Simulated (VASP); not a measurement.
Given:

```xyz
3
Lattice="0.0000 2.7534 2.7534 2.7534 0.0000 2.7534 2.7534 2.7534 0.0000" Properties=species:S:1:pos:R:3 pbc="T T T"
Si     1.3524     1.4171     1.3927
Si     4.1617     4.0898     4.0539
Ni    -0.0073     0.0000     0.0602
```

The numbers are results of PBE GGA, VASP's PBE PAW potentials (set 64) (plane waves; VASP), not measurements. Numerical set-up: 300 eV cut-off, 14×14×14 Γ-centred mesh, Gaussian smearing of 0.10 eV, potentials Si Ni.

At this cut-off the stress carries a Pulay error, which pulls relaxed volumes low.

The ions are relaxed. Which structure does the run end with?

```xyz
3
Lattice="0.0000 2.7534 2.7534 2.7534 0.0000 2.7534 2.7534 2.7534 0.0000" Properties=species:S:1:pos:R:3 pbc="T T T"
Si     1.3735     1.3798     1.3813
Si     4.1296     4.1299     4.1287
Ni     0.0038     2.7506     2.7503
```
Space group Fm-3m (225), at a tolerance of 0.03 Å.

How much energy does the relaxation gain?

The energy (σ→0) changes by -25.7 meV/atom, in 5 ionic steps.

| step | E(σ→0) (eV) | max force (eV/Å) | pressure (GPa) | volume (Å³) |
|---|---|---|---|---|
| 1 | -17.2717 | 0.982 | -3.76 | 41.75 |
| 2 | -17.3309 | 0.443 | -4.42 | 41.75 |
| 3 | -17.3458 | 0.203 | -4.61 | 41.75 |
| 4 | -17.3458 | 0.204 | -4.47 | 41.75 |
| 5 | -17.3489 | 0.070 | -4.72 | 41.75 |

The structure is a typed NiSi2 crystal. In the starting cell atoms are displaced from their ideal sites. This run relaxes the ions in a fixed cell. The run is one of a series of settings (EDIFFG = -0.1, IBRION = 2, NSW = 50 against the base run), some of them coarse on purpose. The run is not spin-polarised, so no magnetic state was tried.
